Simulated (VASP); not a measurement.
# Si (P6_3/mmc) in VASP: relaxation of cell and atoms with PBEsol

Aim: the relaxation of cell and atoms of Si with PBEsol.

Program: VASP 6.6.1. These are calculated values, not measurements. Logs are shortened: lines on timing, memory, paths and dates and some standing lists are left out, and cuts for length are marked.

### 1 The crystal as given

The structure is hexagonal, space group P6_3/mmc (No. 194). The conventional cell has a = 2.741 Å, b = 2.741 Å, c = 7.400 Å, α = 90.00°, β = 90.00°, γ = 120.00°. Around Si (site symmetry -6m2) lie 3 Si at 1.58 Å. Si (site symmetry -6m2) has 3 Si at 1.58 Å as nearest neighbours.

This isn't the form of Si at room conditions, which is diamond.

### 2 Relaxation of cell and atoms, PBEsol, target pressure 69 GPa, at which the enthalpy is minimised

The input, INCAR:

```
SYSTEM = Si
  ALGO = Normal
  EDIFF = 1E-6
  EDIFFG = -0.005
  ENCUT = 600
  GGA = PS
  IBRION = 2
  ISIF = 3
  ISMEAR = -1
  LASPH = .True.
  LCHARG = .False.
  LREAL = .False.
  LWAVE = .False.
  NELM = 100
  NSW = 60
  PREC = Accurate
  PSTRESS = 690.0
  SIGMA = 0.05
```

The input, KPOINTS:

```
k-points
0
Gamma
  12 12 4
  0 0 0
```

The input, POSCAR:

```
Si
1.0
    2.7409132028      0.0000000000      0.0000000000
   -1.3704566014      2.3737004632      0.0000000000
    0.0000000000      0.0000000000      7.4004656476
Si
4
Direct
    0.0000000000      0.0000000000      0.2500000000
    0.0000000000      0.0000000000      0.7500000000
    0.3333333333      0.6666666667      0.2500000000
    0.6666666667      0.3333333333      0.7500000000
```

Potentials or basis: VASP PAW PBE potentials, release 64 (Si).

Command:

```bash
$ cat potpaw_PBE.64/Si/POTCAR > POTCAR
$ mpirun -np 1 vasp_std > vasp.out
```

OUTCAR:

```text
SYSTEM = Si
   EDIFF = 1E-6
   EDIFFG = -0.005
   ENCUT = 600
   GGA = PS
   IBRION = 2
   ISIF = 3
   ISMEAR = -1
   LASPH = .True.
   LREAL = .False.
   NELM = 100
   NSW = 60
   PREC = Accurate
   PSTRESS = 690.0

 ion  position               nearest neighbor table
   1  0.000  0.000  0.250-   3 1.58   3 1.58   3 1.58
   2  0.000  0.000  0.750-   4 1.58   4 1.58   4 1.58
   3  0.333  0.667  0.250-   1 1.58   1 1.58   1 1.58
   4  0.667  0.333  0.750-   2 1.58   2 1.58   2 1.58

  LATTYP: Found a hexagonal cell.
 ALAT       =     2.7409132028
 C/A-ratio  =     2.7000000000

  Lattice vectors:

 A1 = (   2.7409132028,   0.0000000000,   0.0000000000)
 A2 = (  -1.3704566014,   2.3737004632,   0.0000000000)
 A3 = (   0.0000000000,   0.0000000000,   7.4004656476)

Analysis of symmetry for initial positions (statically):
=====================================================================
 Subroutine PRICEL returns:
 Original cell was already a primitive cell.

 Routine SETGRP: Setting up the symmetry group for a
 hexagonal supercell.

 Subroutine GETGRP returns: Found 24 space group operations
 (whereof 12 operations were pure point group operations)
 out of a pool of 24 trial point group operations.

The static configuration has the point symmetry D_3d.
 The point group associated with its full space group is D_6h.

Analysis of symmetry for dynamics (positions and initial velocities):
=====================================================================
 Subroutine PRICEL returns:
 Original cell was already a primitive cell.

 Routine SETGRP: Setting up the symmetry group for a
 hexagonal supercell.

 Subroutine GETGRP returns: Found 24 space group operations
 (whereof 12 operations were pure point group operations)
 out of a pool of 24 trial point group operations.

The dynamic configuration has the point symmetry D_3d.
 The point group associated with its full space group is D_6h.

 Subroutine INISYM returns: Found 24 space group operations
 (whereof 12 operations are pure point group operations),
 and found     1 'primitive' translations

----------------------------------------------------------------------------------------

                                     Primitive cell

  volume of cell :      48.1482

  direct lattice vectors                    reciprocal lattice vectors
     2.740913203  0.000000000  0.000000000     0.364841907  0.210641573  0.000000000
    -1.370456601  2.373700463  0.000000000     0.000000000  0.421283147  0.000000000
     0.000000000  0.000000000  7.400465648     0.000000000  0.000000000  0.135126632

  length of vectors
     2.740913203  2.740913203  7.400465648     0.421283147  0.421283147  0.135126632

  position of ions in fractional coordinates (direct lattice)
     0.000000000  0.000000000  0.250000000
     0.000000000  0.000000000  0.750000000
     0.333333333  0.666666667  0.250000000
     0.666666667  0.333333333  0.750000000

  ion indices of the primitive-cell ions
   primitive index   ion index
                 1           1
                 2           2
                 3           3
                 4           4

----------------------------------------------------------------------------------------

 KPOINTS: k-points

Automatic generation of k-mesh.
 Grid dimensions read from file:
 generate k-points for:   12   12    4

 Generating k-lattice:

  Cartesian coordinates                     Fractional coordinates (reciprocal lattice)
     0.030403492  0.017553464  0.000000000     0.083333333  0.000000000  0.000000000
     0.000000000  0.035106929  0.000000000     0.000000000  0.083333333  0.000000000
     0.000000000  0.000000000  0.033781658     0.000000000  0.000000000  0.250000000

  Length of vectors
     0.035106929  0.035106929  0.033781658

  Shift w.r.t. Gamma in fractional coordinates (k-lattice)
     0.000000000  0.000000000  0.000000000

 Subroutine IBZKPT returns following result:
 ===========================================

 Found     57 irreducible k-points:

 Following reciprocal coordinates:
            Coordinates               Weight
  0.000000  0.000000  0.000000      1.000000
  0.083333  0.000000  0.000000      6.000000
  0.166667  0.000000  0.000000      6.000000
  0.250000  0.000000  0.000000      6.000000
  0.333333  0.000000  0.000000      6.000000
  0.416667  0.000000  0.000000      6.000000
[... 16 lines left out ...]
  0.250000  0.000000  0.250000     12.000000
  0.333333  0.000000  0.250000     12.000000
 [... further k-points ...]
   k-points           NKPTS =     57   k-points in BZ     NKDIM =     57   number of bands    NBANDS=     12
   number of dos      NEDOS =    301   number of ions     NIONS =      4
   total plane-waves  NPLWV =  34560
   dimension x,y,z NGX =    24 NGY =   24 NGZ =   60
   dimension x,y,z NGXF=    48 NGYF=   48 NGZF=  120
   ions per type =               4
   NGX,Y,Z   is equivalent  to a cutoff of  14.56, 14.56, 13.48 a.u.
   NGXF,Y,Z  is equivalent  to a cutoff of  29.11, 29.11, 26.96 a.u.
 SYSTEM =  Si
   PREC   = accura    normal or accurate (medium, high low for compatibility)
   ISTART =      0    job   : 0-new  1-cont  2-samecut
   ICHARG =      2    charge: 1-file 2-atom 10-const
   ISPIN  =      1    spin polarized calculation?
   LNONCOLLINEAR =      F non collinear calculations
   LSORBIT =      F    spin-orbit coupling
   LASPH  =      T    aspherical Exc in radial PAW
   ENCUT  =  600.0 eV  44.10 Ry    6.64 a.u.   5.47  5.47 14.78*2*pi/ulx,y,z
   NELM   =    100;   NELMIN=  2; NELMDL= -5     # of ELM steps
   EDIFF  = 0.1E-05   stopping-criterion for ELM
   LREAL  =      F    real-space projection
   EDIFFG = -.5E-02   stopping-criterion for IOM
   NSW    =     60    number of steps for IOM
   IBRION =      2    ionic relax: 0-MD 1-quasi-New 2-CG
   NFREE  =      1    steps in history (QN), initial steepest desc. (CG)
   ISIF   =      3    stress and relaxation
   ISYM   =      2    0-nonsym 1-usesym 2-fastsym
   POTIM  = 0.5000    time-step for ionic-motion
   TEBEG  =    0.0;   TEEND  =   0.0 temperature during run
   PSTRESS=  690.0 pullay stress
   NELECT =      16.0000    total number of electrons
   NUPDOWN=      -1.0000    fix difference up-down
   EMIN   =  10.00;   EMAX   =-10.00  energy-range for DOS
   EFERMI =   0.00;   METHOD = LEGACY
   ISMEAR =    -1;   SIGMA  =   0.05  broadening in eV -4-tet -1-fermi 0-gaus
   EFERMI_NEDOS =   21; number of points for ismear=-14 and -15
   IALGO  =     38    algorithm
   IMIX   =      4    mixing-type and parameters
     AMIX     =   0.40;   BMIX     =  1.00
     AMIX_MAG =   1.60;   BMIX_MAG =  1.00
  volume/ion in A,a.u.               =      12.04        81.23
  Fermi-wavevector in a.u.,A,eV,Ry     =   1.133935  2.142826 17.494481  1.285808
  Thomas-Fermi vector in A             =   2.270638
   LORBIT       =      0    0 simple, 1 ext, 2 COOP (PROOUT), +10 PAW based schemes
   GGA     = PS    functional components
   LHFCALC =     F    Hartree Fock is set to
   AEXX    =    0.0000 exact exchange contribution
   IVDW    =     0    specifies the selected vdW correction
   LEPSILON=     F    determine dielectric tensor
   LRPA    =     F    only Hartree local field effects (RPA)
 conjugate gradient relaxation of ions
 non-spin polarized calculation
  energy-cutoff  :      600.00
  volume of cell :       48.15
 maximum number of plane-waves:      1656
 NGX is ok and might be reduce to    24
   NGX = 11   NGY = 11   NGZ = 29

--------------------------------------- Ionic step        1  -------------------------------------------

 number of electron      16.0000000 magnetization

 Free energy of the ion-electron system (eV)
  ---------------------------------------------------
  ext. energy  EPLUGINS =         0.00000000
  ---------------------------------------------------
  free energy    TOTEN  =        25.68178580 eV

  energy without entropy =       25.69338094  energy(sigma->0) =       25.68758337

------------------------ aborting loop because EDIFF is reached ----------------------------------------

  FORCE on cell =-STRESS in cart. coord.  units (eV):
  Direction    XX          YY          ZZ          XY          YZ          ZX
  --------------------------------------------------------------------------------------
  -------------------------------------------------------------------------------------
  Total      163.5568946    163.5568946     -0.9094559      0.0000000     -0.0000000      0.0000000
  in kB     5442.5094813   5442.5094813    -30.2629996      0.0000000     -0.0000000      0.0000000
  external PRESSURE =    2928.2519877 kB  Pullay stress =     690.0000000 kB
[... 1197 lines left out ...]
 k-point    24 :       0.3333    0.0000    0.2500
  band No.  band energies     occupation
      1      -5.1217      2.00000
      2      -4.6106      2.00000
      3      -0.1101      2.00000
      4       0.3047      2.00000
      5       2.5737      2.00000
      6       3.3736      2.00000
      7       3.6736      2.00000
      8       5.0710      2.00000
      9       7.3821      0.00000
     10       7.9152      0.00000
     11       8.0849      0.00000
     12       9.8723      0.00000

 [... further k-points ...]

[... ionic steps 4 to 19 ...]

--------------------------------------- Ionic step       20  -------------------------------------------

 number of electron      16.0000003 magnetization

------------------------ aborting loop because EDIFF is reached ----------------------------------------

  FORCE on cell =-STRESS in cart. coord.  units (eV):
  Direction    XX          YY          ZZ          XY          YZ          ZX
  --------------------------------------------------------------------------------------
  -------------------------------------------------------------------------------------
  Total       21.3044027     21.3044027     21.3587686      0.0000000      0.0000000     -0.0000000
  in kB      691.1305642    691.1305642    692.8942337      0.0000000      0.0000000     -0.0000000
  external PRESSURE =       1.7184540 kB  Pullay stress =     690.0000000 kB
[... 65 lines left out ...]
  enthalpy is  TOTEN    =         3.6778138245 eV   P V=       21.2910467185

--------------------------------------- Ionic step       22  -------------------------------------------

 number of electron      16.0000003 magnetization

 Free energy of the ion-electron system (eV)
  ---------------------------------------------------
  ext. energy  EPLUGINS =         0.00000000
  ---------------------------------------------------
  free energy    TOTEN  =       -17.60393614 eV

  energy without entropy =      -17.59201141  energy(sigma->0) =      -17.59797378

 E-fermi :  11.9030     XC(G=0): -11.7046

 val. band max:       11.8960347906   @ k =   0.4167   0.1667   0.5000
 cond. band min:      11.9628694917   @ k =   0.3333   0.1667   0.5000
 fundamental gap:      0.0668347011
 Fermi energy:        11.9030360602

 k-point     1 :       0.0000    0.0000    0.0000
  band No.  band energies     occupation
      1      -4.1082      2.00000
      2       3.6544      2.00000
      3       3.7779      2.00000
      4       7.6991      2.00000
      5       7.6991      2.00000
      6       9.6125      2.00000
      7       9.6125      2.00000
      8      10.2649      2.00000
      9      13.9540      0.00000
     10      14.9413      0.00000
     11      14.9413      0.00000
     12      15.1234      0.00000
[... 376 lines left out ...]
  FREE ENERGIE OF THE ION-ELECTRON SYSTEM (eV)
  ---------------------------------------------------
  free  energy   TOTEN  =       -17.6039361397 eV

  energy  without entropy=      -17.5920114133  energy(sigma->0) =      -17.59797378

  enthalpy is  TOTEN    =         3.6778013983 eV   P V=       21.2817375380

 reached required accuracy - stopping structural energy minimisation
```

It took 3.5 min on 1 thread of Intel Xeon 6975P-C (Granite Rapids), shared host; peak memory 0.18 GiB.

Results:

- Free energy: -17.6039 eV
- Relaxed volume: 12.35 Å³/atom
- Relaxed cell: a = 3.685 Å, b = 3.685 Å, c = 4.202 Å, α = 90.00°, β = 90.00°, γ = 120.00°
- Space group after relaxing (to 0.05 Å): P6_3/mmc (No. 194)
- Energy change on relaxing (the enthalpy is what falls): -10821.4 meV/atom
- Ionic steps: 22
- Pressure after relaxing: 69.0 GPa
- Band gap on the k mesh: none (metal or under the smearing width)

Step by step:
```csv
step,energy change (eV),largest force (eV/Å),pressure (GPa),volume (Å³)
1,0.0000,0.0000,361.83,48.15
2,-34.4869,0.0000,-5.13,263.71
3,-43.8357,0.0000,-12.63,119.06
4,-45.8858,0.0000,-6.67,96.56
5,-40.8837,0.0000,62.52,70.79
6,-43.8210,0.0000,34.89,76.66
7,-43.1479,0.0000,41.71,74.99
8,-42.8680,0.0000,71.70,51.27
9,-41.6826,0.0000,93.16,46.79
10,-41.0869,0.0000,102.56,45.42
11,-41.3951,0.0000,97.93,46.07
12,-41.7729,0.0000,60.02,52.07
13,-42.4755,0.0000,80.34,47.72
14,-42.4468,0.0000,80.95,47.65
15,-44.1874,0.0000,55.46,51.83
16,-43.2807,0.0000,69.17,49.41
17,-43.2655,0.0000,69.38,49.37
18,-43.2506,0.0000,69.60,49.34
19,-43.3005,0.0000,68.67,49.45
20,-43.2735,0.0000,69.17,49.39
21,-43.2950,0.0000,68.87,49.44
22,-43.2857,0.0000,69.00,49.42
```

Final structure:
```yaml
crystal:
  lattice:
    - [3.68505, 0.00000, 0.00000]
    - [-1.84252, 3.19135, 0.00000]
    - [0.00000, 0.00000, 4.20195]
  atoms:
    - { symbol: Si, position: [0.00000, 0.00000, 0.25000] }
    - { symbol: Si, position: [0.00000, 0.00000, 0.75000] }
    - { symbol: Si, position: [0.33333, 0.66667, 0.25000] }
    - { symbol: Si, position: [0.66667, 0.33333, 0.75000] }
```

Caveat: the cell is relaxed towards a set pressure, so the enthalpy falls and the energy may rise; the PAW data sets were made with another functional, which shifts forces and pressure a little.
